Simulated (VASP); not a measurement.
Method: PBE GGA with spin-orbit coupling, VASP's PBE PAW potentials (set 64) (plane waves; VASP 6.6.1).

The input files of a VASP run:

**INCAR**
```
! general
SYSTEM      =  NiPt3
PREC        =  Accurate
ENCUT       =  400
LREAL       =  F
LASPH       =  T
ISYM        =  2
NBANDS      =  48
ICHARG      =  11

! electronic loop
EDIFF       =  1E-7   ! SCF stop (eV)
NELM        =  100   ! most electronic steps
ALGO        =  Normal   ! blocked Davidson
LMAXMIX     =  6   ! l cut-off of mixed one-centre charges

! smearing
ISMEAR      =  -5   ! tetrahedra, Bloechl

! functional
GGA         =  PE   ! PBE
GGA_COMPAT  =  F

! spin
LSORBIT     =  T
SAXIS       =  0 0 1

! output
LWAVE       =  F
LCHARG      =  F
LORBIT      =  11   ! lm-projected

! other
LORBMOM     =  T
```

### KPOINTS
```
K-points
0
gamma
9 9 9
```

### POSCAR
```
NiPt3
1
    3.8725442754     0.0000000000     0.0000000000
   -0.0000000000     3.8725442754     0.0000000000
   -0.0000000000    -0.0000000000     3.8725442754
Ni Pt
1 3
Direct
  0.0000000000   0.0000000000   0.0000000000
  0.0000000000   0.5000000000   0.5000000000
  0.5000000000   0.0000000000   0.5000000000
  0.5000000000   0.5000000000   0.0000000000
```

POTCAR, in this order: Ni Pt (PBE.64 set). Program: vasp_ncl. Read from the step before: CHGCAR. The INCAR's line for the spin-polarised start is left out here.

The resulting files:

OSZICAR:
```
       N       E                     dE             d eps       ncg     rms          rms(c)
DAV:   1     0.307132811841E+03    0.30713E+03   -0.15996E+04 10088   0.151E+03
DAV:   2     0.250550679348E+01   -0.30463E+03   -0.28361E+03 10936   0.387E+02
DAV:   3    -0.243121449682E+02   -0.26818E+02   -0.23598E+02 11384   0.120E+02
DAV:   4    -0.251605087546E+02   -0.84836E+00   -0.84216E+00 10624   0.240E+01
DAV:   5    -0.251927578961E+02   -0.32249E-01   -0.32312E-01 13400   0.418E+00
DAV:   6    -0.251938329298E+02   -0.10750E-02   -0.10794E-02 11320   0.674E-01
DAV:   7    -0.251938765995E+02   -0.43670E-04   -0.43749E-04 14456   0.121E-01
DAV:   8    -0.251938772523E+02   -0.65281E-06   -0.65454E-06 10136   0.112E-02
DAV:   9    -0.251938772675E+02   -0.15151E-07   -0.14379E-07  6824   0.150E-03
   1 F= -.25193877E+02 E0= -.25193877E+02  d E =0.000000E+00  mag=     0.0000     0.0000     1.1526
```

### OUTCAR
```



 magnetization (x)

# of ion       s       p       d       tot
------------------------------------------
    1        0.000   0.000   0.000   0.000
    2       -0.000   0.000   0.000  -0.000
    3        0.000   0.000  -0.000  -0.000
    4        0.000   0.000   0.000   0.000
--------------------------------------------------
tot         -0.000   0.000   0.000   0.000

 magnetization (y)

# of ion       s       p       d       tot
------------------------------------------
    1        0.000   0.000   0.000   0.000
    2       -0.000   0.000   0.000   0.000
    3       -0.000   0.000   0.000  -0.000
    4        0.000  -0.000  -0.000  -0.000
--------------------------------------------------
tot          0.000   0.000   0.000   0.000

 magnetization (z)

# of ion       s       p       d       tot
------------------------------------------
    1       -0.001  -0.002   0.609   0.606
    2       -0.001  -0.011   0.156   0.144
    3       -0.001  -0.011   0.156   0.144
    4       -0.001  -0.011   0.158   0.145
--------------------------------------------------
tot         -0.005  -0.035   1.079   1.040

 orbital moment (x)

 # of ion     p       d       tot
 ----------------------------------------
  1         0.000   0.000   0.000
  2         0.000   0.000   0.000
  3         0.000   0.000   0.000
  4         0.000   0.000   0.000

 orbital moment (y)

 # of ion     p       d       tot
 ----------------------------------------
  1         0.000   0.000   0.000
  2        -0.000   0.000   0.000
  3         0.000   0.000   0.000
  4        -0.000  -0.000  -0.000

 orbital moment (z)

 # of ion     p       d       tot
 ----------------------------------------
  1         0.001  -0.098  -0.098
  2         0.000   0.045   0.045
  3         0.000   0.045   0.045
  4         0.001   0.074   0.075

 Ion:    1  E_soc:     -0.0087981

 Ion:    2  E_soc:     -0.7705696

 Ion:    3  E_soc:     -0.7705696

 Ion:    4  E_soc:     -0.7710180
```
(Selected blocks of OUTCAR.)

The density is held fixed in this step, so its total energy and moments aren't self-consistent with spin-orbit coupling, and its stress isn't correct. Such energies serve only for differences between spin axes at the same fixed density (force theorem). Moments are given in the frame of SAXIS. The run has a spin-polarised start.

The structure comes from a computed database's NiPt3 entry (Pm-3m); how it stands against other phases isn't given here. It was relaxed first.
